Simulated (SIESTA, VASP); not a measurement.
An input for SIESTA (GGA PBEsol, numerical atomic orbitals DZP, PseudoDojo PBEsol standard norm-conserving potentials (rewritten from UPF to PSML)):

```
# files in the folder: Ba.psml Al.psml (PseudoDojo PBEsol standard)
SystemName  BaAl4
SystemLabel baal4

NumberOfAtoms                5
NumberOfSpecies              2
%block ChemicalSpeciesLabel
  1 56 Ba
  2 13 Al
%endblock ChemicalSpeciesLabel
LatticeConstant              6.399803 Ang
%block LatticeVectors
    -0.349387630    0.349387630    0.869400042
     0.349387630   -0.349387630    0.869400042
     0.349387630    0.349387630   -0.869400042
%endblock LatticeVectors
AtomicCoordinatesFormat      ScaledCartesian
%block AtomicCoordinatesAndAtomicSpecies
     0.000000000    0.000000000    0.000000000  1
     0.349387630    0.000000000    0.434700021  2
     0.000000000    0.349387630    0.434700021  2
    -0.000000000    0.000000000    0.660848360  2
    -0.000000000    0.000000000    1.077951725  2
%endblock AtomicCoordinatesAndAtomicSpecies

XC.functional                GGA
XC.authors                   PBEsol
PAO.BasisSize                DZP
PAO.EnergyShift              0.005 Ry
MeshCutoff                   350 Ry
%block kgrid.MonkhorstPack
    9   0   0  0.0
    0   9   0  0.0
    0   0   9  0.0
%endblock kgrid.MonkhorstPack
OccupationFunction           FD
ElectronicTemperature        0.1 eV

MaxSCFIterations             150
SCF.Mixer.Method             Pulay
SCF.Mixer.Weight             0.2
SCF.Mixer.History            6
SCF.DM.Tolerance             1.0E-05
Diag.ParallelOverK           true
WriteForces                  true
Charge.Mulliken              end
```

Problem. Translate it to VASP.

Solution. One set of files that does it:

**KPOINTS**
```
K-points
0
gamma
9 9 9
```

**INCAR**
```
# general
SYSTEM   =  BaAl4
PREC     =  Accurate
ENCUT    =  300
LREAL    =  .False.
LASPH    =  .True.

# electronic loop
EDIFF    =  1E-6
NELM     =  100
ALGO     =  Normal
LMAXMIX  =  4

# smearing
ISMEAR   =  -1
SIGMA    =  0.1

# functional
GGA      =  PS

# ions
ISIF     =  2

# output
LWAVE    =  .False.
LCHARG   =  .False.
```

POSCAR:
```
BaAl4
1
   -2.2360120000     2.2360120000     5.5639890000
    2.2360120000    -2.2360120000     5.5639890000
    2.2360120000     2.2360120000    -5.5639890000
Ba Al
1 4
Direct
  0.0000000000   0.0000000000   0.0000000000
  0.2500000000   0.7500000000   0.5000000000
  0.7500000000   0.2500000000   0.5000000000
  0.3800600000   0.3800600000   0.0000000000
  0.6199400000   0.6199400000   0.0000000000
```

POTCAR, in this order: Ba_sv Al (PBE.64 set). Program: vasp_std.

Both are inputs of real runs that ended normally. What can't carry over is the choice of potentials or basis and its cut-off, and each code's defaults.

The structure comes from a computed database's BaAl4 entry; how it stands against other phases isn't given here. The cell was not relaxed at this level, and its volume differs by -5.9 % from the start's.
